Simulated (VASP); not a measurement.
These are PBE GGA, VASP's PBE PAW potentials (set 64) (plane waves; VASP) values and carry that method's errors.

Input for VASP

**INCAR**
```
ALGO = Normal
LMAXMIX = 4
LWAVE = .FALSE.
NBANDS = 16
SYSTEM = YN
LREAL = .FALSE.   ! projection in real space or not
ISMEAR = 0   ! Gaussian
LASPH = .TRUE.   ! aspherical one-centre terms
SIGMA = 0.05   ! width (eV)
LCHARG = .FALSE.
EDIFF = 1E-6   ! SCF stop (eV)
PREC = Accurate
NELM = 100
ENCUT = 520   ! plane-wave cut-off (eV)
ISIF = 2
GGA = PE
```

### POSCAR
```
YN
4.880
  0.0000000000   0.5000000000   0.5000000000
  0.5000000000   0.0000000000   0.5000000000
  0.5000000000   0.5000000000   0.0000000000
Y N
1 1
Direct
  0.0000000000   0.0000000000   0.0000000000
  0.5000000000   0.5000000000   0.5000000000
```

**KPOINTS**
```
kpoints
0
gamma
 8 8 8
```

POTCAR, in this order: Y_sv N (PBE.64 set). Program: vasp_std.

What VASP printed:

File OSZICAR:
```
       N       E                     dE             d eps       ncg     rms          rms(c)
DAV:   1     0.529328166810E+02    0.52933E+02   -0.84421E+03   928   0.100E+03
DAV:   2    -0.189492853913E+02   -0.71882E+02   -0.65514E+02  1264   0.224E+02
DAV:   3    -0.218749844145E+02   -0.29257E+01   -0.29087E+01  1128   0.378E+01
DAV:   4    -0.219198151319E+02   -0.44831E-01   -0.44816E-01  1168   0.471E+00
DAV:   5    -0.219204844567E+02   -0.66932E-03   -0.66932E-03  1168   0.462E-01    0.317E+01
DAV:   6    -0.184841216991E+02    0.34364E+01   -0.79157E+00  1040   0.231E+01    0.339E+01
DAV:   7    -0.182511314627E+02    0.23299E+00   -0.49462E-01  1152   0.598E+00    0.241E+01
DAV:   8    -0.182451333999E+02    0.59981E-02   -0.23810E-01  1416   0.414E+00    0.940E+00
DAV:   9    -0.182230910416E+02    0.22042E-01   -0.31218E-02  1320   0.177E+00    0.150E+00
DAV:  10    -0.182236125691E+02   -0.52153E-03   -0.38484E-03  1016   0.532E-01    0.297E-01
DAV:  11    -0.182235996674E+02    0.12902E-04   -0.17719E-04  1216   0.112E-01    0.212E-01
DAV:  12    -0.182235993393E+02    0.32814E-06   -0.12314E-05  1160   0.286E-02    0.815E-02
DAV:  13    -0.182236005793E+02   -0.12400E-05   -0.17586E-06   928   0.114E-02    0.855E-03
DAV:  14    -0.182236007278E+02   -0.14850E-06   -0.17291E-07   584   0.390E-03
   1 F= -.18223601E+02 E0= -.18223593E+02  d E =-.151327E-04
```

File OUTCAR:
```
------------------------ aborting loop because EDIFF is reached ----------------------------------------
  FORCE on cell =-STRESS in cart. coord.  units (eV):
  Direction    XX          YY          ZZ          XY          YZ          ZX
  --------------------------------------------------------------------------------------
  Total        0.4523648      0.4523648      0.4523648      0.0000000     -0.0000000      0.0000000
  in kB       24.9459426     24.9459426     24.9459426      0.0000000     -0.0000000      0.0000000
  external PRESSURE =      24.9459426 kB  Pullay stress =       0.0000000 kB
  volume of cell :       29.05
      direct lattice vectors                 reciprocal lattice vectors
     0.000000000  2.440000000  2.440000000    -0.204918033  0.204918033  0.204918033
     2.440000000  0.000000000  2.440000000     0.204918033 -0.204918033  0.204918033
     2.440000000  2.440000000  0.000000000     0.204918033  0.204918033 -0.204918033
 POSITION                                       TOTAL-FORCE (eV/Angst)
 -----------------------------------------------------------------------------------
      0.00000      0.00000      0.00000         0.000000     -0.000000      0.000000
      2.44000      2.44000      2.44000        -0.000000      0.000000     -0.000000
 -----------------------------------------------------------------------------------
    total drift:                                0.000000      0.000000      0.000000
  FREE ENERGIE OF THE ION-ELECTRON SYSTEM (eV)
  ---------------------------------------------------
  free  energy   TOTEN  =       -18.2236007278 eV

  energy  without entropy=      -18.2235855951  energy(sigma->0) =      -18.22359316
```
(Selected blocks of OUTCAR.)

The compound is YN in the rock salt structure. The cell was not relaxed at this level. The run is one of a series of settings (NBANDS = 16 against the base run), some of them coarse on purpose.
